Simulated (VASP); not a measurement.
# CaMg in VASP: a series of runs

The runs below take CaMg through relaxation of cell and atoms, single point, with PBEsol.

Program: VASP 6.6.1. These are calculated values, not measurements. Logs are shortened: lines on timing, memory, paths and dates and some standing lists are left out, and cuts for length are marked.

**1. The cell of the first run**

The structure is cubic, space group Pm-3m (No. 221). The conventional cell has a = 3.970 Å, b = 3.970 Å, c = 3.970 Å, α = 90.00°, β = 90.00°, γ = 90.00°. Ca (site symmetry m-3m) has 8 Mg at 3.44 Å and 6 Ca at 3.97 Å within 4.5 Å. Mg (site symmetry m-3m) has 8 Ca at 3.44 Å and 6 Mg at 3.97 Å within 4.5 Å.

**2. Relaxation of cell and atoms, PBEsol**

Contents of INCAR:

```
  PREC = Accurate
  ENCUT = 600
  EDIFF = 1E-7
  ISMEAR = -1
  SIGMA = 0.1
  LREAL = F
  LASPH = T
  NELM = 120
  ALGO = Normal
  ISIF = 3
  LWAVE = F
  LCHARG = F
  GGA = PS
  IBRION = 2
  NSW = 50
  EDIFFG = -0.03
  GGA_COMPAT = F
  NELMIN = 4
```

Contents of KPOINTS:

```
regular mesh
0
Gamma
  6 6 6
```

Contents of POSCAR:

```
CaMg
1.0
    3.9700000000      0.0000000000      0.0000000000
    0.0000000000      3.9700000000      0.0000000000
    0.0000000000      0.0000000000      3.9700000000
Ca Mg
1 1
Direct
    0.0000000000      0.0000000000      0.0000000000
    0.5000000000      0.5000000000      0.5000000000
```

Potentials or basis: VASP PAW PBE potentials, release 64 (Ca_sv, Mg).

Run with:

```console
cat potpaw_PBE.64/Ca_sv/POTCAR potpaw_PBE.64/Mg/POTCAR > POTCAR
mpirun -np 1 vasp_std > vasp.out
```

OUTCAR:

```text
PREC = Accurate
   ENCUT = 600
   EDIFF = 1E-7
   ISMEAR = -1
   LREAL = F
   LASPH = T
   NELM = 120
   ISIF = 3
   GGA = PS
   IBRION = 2
   NSW = 50
   EDIFFG = -0.03
   NELMIN = 4

 ion  position               nearest neighbor table
   1  0.000  0.000  0.000-
   2  0.500  0.500  0.500-

  LATTYP: Found a simple cubic cell.
 ALAT       =     3.9700000000

  Lattice vectors:

 A1 = (   3.9700000000,   0.0000000000,   0.0000000000)
 A2 = (   0.0000000000,   3.9700000000,   0.0000000000)
 A3 = (   0.0000000000,   0.0000000000,   3.9700000000)

Analysis of symmetry for initial positions (statically):
=====================================================================
 Subroutine PRICEL returns:
 Original cell was already a primitive cell.

 Routine SETGRP: Setting up the symmetry group for a
 simple cubic supercell.

 Subroutine GETGRP returns: Found 48 space group operations
 (whereof 48 operations were pure point group operations)
 out of a pool of 48 trial point group operations.

The static configuration has the point symmetry O_h .

Analysis of symmetry for dynamics (positions and initial velocities):
=====================================================================
 Subroutine PRICEL returns:
 Original cell was already a primitive cell.

 Routine SETGRP: Setting up the symmetry group for a
 simple cubic supercell.

 Subroutine GETGRP returns: Found 48 space group operations
 (whereof 48 operations were pure point group operations)
 out of a pool of 48 trial point group operations.

The dynamic configuration has the point symmetry O_h .

 Subroutine INISYM returns: Found 48 space group operations
 (whereof 48 operations are pure point group operations),
 and found     1 'primitive' translations

----------------------------------------------------------------------------------------

                                     Primitive cell

[... 67 lines left out ...]
   k-points           NKPTS =     20   k-points in BZ     NKDIM =     20   number of bands    NBANDS=     10
   number of dos      NEDOS =    301   number of ions     NIONS =      2
   total plane-waves  NPLWV =  32768
   dimension x,y,z NGX =    32 NGY =   32 NGZ =   32
   dimension x,y,z NGXF=    64 NGYF=   64 NGZF=   64
   ions per type =               1   1
   NGX,Y,Z   is equivalent  to a cutoff of  13.40, 13.40, 13.40 a.u.
   NGXF,Y,Z  is equivalent  to a cutoff of  26.80, 26.80, 26.80 a.u.
 SYSTEM =  unknown system
   PREC   = accura    normal or accurate (medium, high low for compatibility)
   ISTART =      0    job   : 0-new  1-cont  2-samecut
   ICHARG =      2    charge: 1-file 2-atom 10-const
   ISPIN  =      1    spin polarized calculation?
   LNONCOLLINEAR =      F non collinear calculations
   LSORBIT =      F    spin-orbit coupling
   LASPH  =      T    aspherical Exc in radial PAW
   ENCUT  =  600.0 eV  44.10 Ry    6.64 a.u.   7.93  7.93  7.93*2*pi/ulx,y,z
   NELM   =    120;   NELMIN=  4; NELMDL= -5     # of ELM steps
   EDIFF  = 0.1E-06   stopping-criterion for ELM
   LREAL  =      F    real-space projection
   EDIFFG = -.3E-01   stopping-criterion for IOM
   NSW    =     50    number of steps for IOM
   IBRION =      2    ionic relax: 0-MD 1-quasi-New 2-CG
   NFREE  =      1    steps in history (QN), initial steepest desc. (CG)
   ISIF   =      3    stress and relaxation
   ISYM   =      2    0-nonsym 1-usesym 2-fastsym
   POTIM  = 0.5000    time-step for ionic-motion
   TEBEG  =    0.0;   TEEND  =   0.0 temperature during run
   PSTRESS=    0.0 pullay stress
   NELECT =      12.0000    total number of electrons
   NUPDOWN=      -1.0000    fix difference up-down
   EMIN   =  10.00;   EMAX   =-10.00  energy-range for DOS
   EFERMI =   0.00;   METHOD = LEGACY
   ISMEAR =    -1;   SIGMA  =   0.10  broadening in eV -4-tet -1-fermi 0-gaus
   EFERMI_NEDOS =   21; number of points for ismear=-14 and -15
   IALGO  =     38    algorithm
   IMIX   =      4    mixing-type and parameters
     AMIX     =   0.40;   BMIX     =  1.00
     AMIX_MAG =   1.60;   BMIX_MAG =  1.00
  volume/ion in A,a.u.               =      31.29       211.12
  Fermi-wavevector in a.u.,A,eV,Ry     =   0.944086  1.784063 12.126842  0.891298
  Thomas-Fermi vector in A             =   2.071856
   LORBIT       =      0    0 simple, 1 ext, 2 COOP (PROOUT), +10 PAW based schemes
   GGA     = PS    functional components
   LHFCALC =     F    Hartree Fock is set to
   AEXX    =    0.0000 exact exchange contribution
   IVDW    =     0    specifies the selected vdW correction
   LEPSILON=     F    determine dielectric tensor
   LRPA    =     F    only Hartree local field effects (RPA)
 conjugate gradient relaxation of ions
 non-spin polarized calculation
  energy-cutoff  :      600.00
  volume of cell :       62.57
 maximum number of plane-waves:      2176
 NGX is ok and might be reduce to    32
   NGX = 15   NGY = 15   NGZ = 15

--------------------------------------- Ionic step        1  -------------------------------------------

 number of electron      12.0000000 magnetization

 Free energy of the ion-electron system (eV)
  ---------------------------------------------------
  ext. energy  EPLUGINS =         0.00000000
  ---------------------------------------------------
  free energy    TOTEN  =        -4.05052778 eV

  energy without entropy =       -3.98778665  energy(sigma->0) =       -4.01915721

------------------------ aborting loop because EDIFF is reached ----------------------------------------

  FORCE on cell =-STRESS in cart. coord.  units (eV):
  Direction    XX          YY          ZZ          XY          YZ          ZX
  --------------------------------------------------------------------------------------
  -------------------------------------------------------------------------------------
  Total       -0.2736083     -0.2736083     -0.2736083     -0.0000000      0.0000000      0.0000000
  in kB       -7.0059703     -7.0059703     -7.0059703     -0.0000000      0.0000000      0.0000000
  external PRESSURE =      -7.0059703 kB  Pullay stress =       0.0000000 kB
[... 59 lines left out ...]
--------------------------------------- Ionic step        3  -------------------------------------------

 number of electron      12.0000002 magnetization

 Free energy of the ion-electron system (eV)
  ---------------------------------------------------
  ext. energy  EPLUGINS =         0.00000000
  ---------------------------------------------------
  free energy    TOTEN  =        -4.05440470 eV

  energy without entropy =       -3.99109595  energy(sigma->0) =       -4.02275032

 E-fermi :   2.2022     XC(G=0):  -8.3143

 val. band max:        2.1983111330   @ k =   0.3333   0.3333   0.1667
 cond. band min:       2.2896075411   @ k =   0.3333   0.3333   0.3333
 fundamental gap:      0.0912964081
 Fermi energy:         2.2021608231

 k-point     1 :       0.0000    0.0000    0.0000
  band No.  band energies     occupation
      1     -39.0364      2.00000
      2     -20.0956      2.00000
      3     -20.0956      2.00000
      4     -20.0956      2.00000
      5      -2.9801      2.00000
      6       3.2225      0.00007
      7       3.2225      0.00007
      8       6.1120      0.00000
      9       6.1120      0.00000
     10       6.1120      0.00000
[... 274 lines left out ...]
  FREE ENERGIE OF THE ION-ELECTRON SYSTEM (eV)
  ---------------------------------------------------
  free  energy   TOTEN  =        -4.0544046972 eV

  energy  without entropy=       -3.9910959499  energy(sigma->0) =       -4.02275032

 reached required accuracy - stopping structural energy minimisation
```

OSZICAR:

```text
N       E                     dE             d eps       ncg     rms          rms(c)
DAV:   1     0.738109677905E+02    0.73811E+02   -0.59018E+03   400   0.115E+03
DAV:   2    -0.211250854941E+01   -0.75923E+02   -0.75020E+02   420   0.243E+02
DAV:   3    -0.403756338808E+01   -0.19251E+01   -0.18935E+01   662   0.379E+01
[... 27 lines left out ...]
DAV:   5    -0.405440216908E+01   -0.83455E-04   -0.13985E-04   640   0.780E-02    0.690E-03
DAV:   6    -0.405440243420E+01   -0.26512E-06   -0.51927E-06   462   0.177E-02    0.725E-03
DAV:   7    -0.405440514876E+01   -0.27146E-05   -0.22916E-06   558   0.179E-02    0.343E-03
DAV:   8    -0.405440474224E+01    0.40652E-06   -0.14844E-07   410   0.493E-03    0.464E-04
DAV:   9    -0.405440469722E+01    0.45028E-07   -0.55210E-09   214   0.801E-04
   3 F= -.40544047E+01 E0= -.40227503E+01  d E =-.387692E-02
```

Run time: 37 s. Hardware: 1 thread of Intel Xeon (Emerald Rapids), shared host; peak memory 0.19 GiB.

What came out:

```
Free energy                           : -4.0544 eV
Relaxed volume                        : 30.43 Å³/atom
Relaxed cell                          : a = 3.933 Å, b = 3.933 Å, c = 3.933 Å, α = 90.00°, β = 90.00°, γ = 90.00°
Space group after relaxing (to 0.1 Å) : Pm-3m (No. 221)
Energy gained by relaxing             : 1.9 meV/atom
Ionic steps                           : 3
Pressure after relaxing               : 0.0 GPa
Band gap on the k mesh                : zero (bands 6 and 7 overlap by 1.32 eV)
```

The path:
```csv
step,energy change (eV),largest force (eV/Å),pressure (GPa),volume (Å³)
1,0.0000,0.0000,-0.70,62.57
2,-0.0035,0.0000,-0.21,61.34
3,-0.0039,0.0000,-0.01,60.85
```

Final structure:
```
Ca Mg
1.0
     3.93337    0.00000    0.00000
     0.00000    3.93337    0.00000
     0.00000    0.00000    3.93337
Ca Mg
1 1
Direct
  0.00000 0.00000 0.00000
  0.50000 0.50000 0.50000
```

Levels at points of the mesh, in eV from the Fermi level:
| k point | band 2 | band 3 | band 4 | band 5 | band 6 | band 7 | band 8 | band 9 | band 10 |
| --- | --- | --- | --- | --- | --- | --- | --- | --- | --- |
| (0.00, 0.00, 0.00) | -22.30 | -22.30 | -22.30 | -5.18 | 1.02 | 1.02 | 3.91 | 3.91 | 3.91 |
| (0.50, 0.00, 0.00) | -22.38 | -22.29 | -22.29 | -2.92 | -2.45 | 1.79 | 2.35 | 2.35 | 4.09 |
| (0.50, 0.50, 0.00) | -22.37 | -22.37 | -22.28 | -1.86 | -0.29 | -0.29 | 0.33 | 2.91 | 2.91 |
| (0.50, 0.50, 0.50) | -22.36 | -22.36 | -22.36 | -0.30 | -0.30 | -0.30 | 1.52 | 2.77 | 2.77 |

Caveat: the PAW data sets were made with another functional, which shifts forces and pressure a little.

**3. Single point, PBEsol**

This run uses another cell than the first one, of 30.38 Å³/atom.

Contents of INCAR:

```
PREC = Accurate ; ENCUT = 600
EDIFF = 1E-6 ; ISMEAR = -1
SIGMA = 0.1 ; LREAL = F
LASPH = T ; NELM = 120
ALGO = Normal ; ISIF = 2
LWAVE = F ; LCHARG = T
GGA = PS ; LELF = T
LVHAR = T ; NBANDS = 13
GGA_COMPAT = F
```

KPOINTS is that of step 2.

Contents of POSCAR:

```
CaMg
1.0
    3.9334737700      0.0000000000      0.0000000000
    0.0000000000      3.9334737700      0.0000000000
    0.0000000000      0.0000000000      3.9271963543
Ca Mg
1 1
Direct
    0.0000000000      0.0000000000      0.0000000000
    0.5000000000      0.5000000000      0.5000000000
```

Potentials or basis: VASP PAW PBE potentials, release 64 (Ca_sv, Mg).

Run with:

```console
cat potpaw_PBE.64/Ca_sv/POTCAR potpaw_PBE.64/Mg/POTCAR > POTCAR
mpirun -np 1 vasp_std > vasp.out
```

Wall time 28 s (1 thread of Intel Xeon 8481C, shared host); peak memory 0.2 GiB.

Results (log left out):

```
Free energy            : -4.0543 eV
Pressure               : 0.0 GPa
Band gap on the k mesh : zero (bands 6 and 7 overlap by 1.32 eV)
```

Levels at points of the mesh, in eV from the Fermi level:
```tsv
k point	band 3	band 4	band 5	band 6	band 7	band 8	band 9	band 10
(0.00, 0.00, 0.00)	-22.29	-22.29	-5.19	1.02	1.02	3.91	3.92	3.92
(0.50, 0.00, 0.00)	-22.29	-22.29	-2.93	-2.45	1.79	2.34	2.36	4.10
(0.50, 0.50, 0.00)	-22.36	-22.28	-1.86	-0.29	-0.29	0.33	2.92	2.92
(0.00, 0.00, 0.50)	-22.29	-22.29	-2.92	-2.45	1.80	2.34	2.34	4.09
(0.50, 0.00, 0.50)	-22.36	-22.28	-1.85	-0.29	-0.29	0.33	2.91	2.91
(0.50, 0.50, 0.50)	-22.35	-22.35	-0.30	-0.30	-0.30	1.53	2.77	2.77
```

Caveat: the PAW data sets were made with another functional, which shifts forces and pressure a little.

(Continued in part 2 of 2.)

The gap in the log of VASP goes by the Fermi energy; the results here count the filled bands.